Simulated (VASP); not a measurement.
These are PBEsol GGA, VASP's PBE PAW potentials (set 64) (plane waves; VASP) values and carry that method's errors.

Gaps are without spin-orbit coupling.

| Property | Result |
|---|---|
| volume per atom | 21.05 Å³/atom |
| band gap (over mesh and band path) | 0.10 eV |
| smallest direct gap (over mesh and band path) | 1.90 eV |
| Hill bulk modulus | 56.8 GPa |
| Hill shear modulus | 44.3 GPa |

Question: Which relaxed crystal gives these values?
(A) GeS, Pnma (62)
(B) ZnCdSe2, P3m1 (156)
(C) Mg2Si, Fm-3m (225)
(D) HfO2, Fm-3m (225)

Answer: C, Mg2Si, Fm-3m (225)
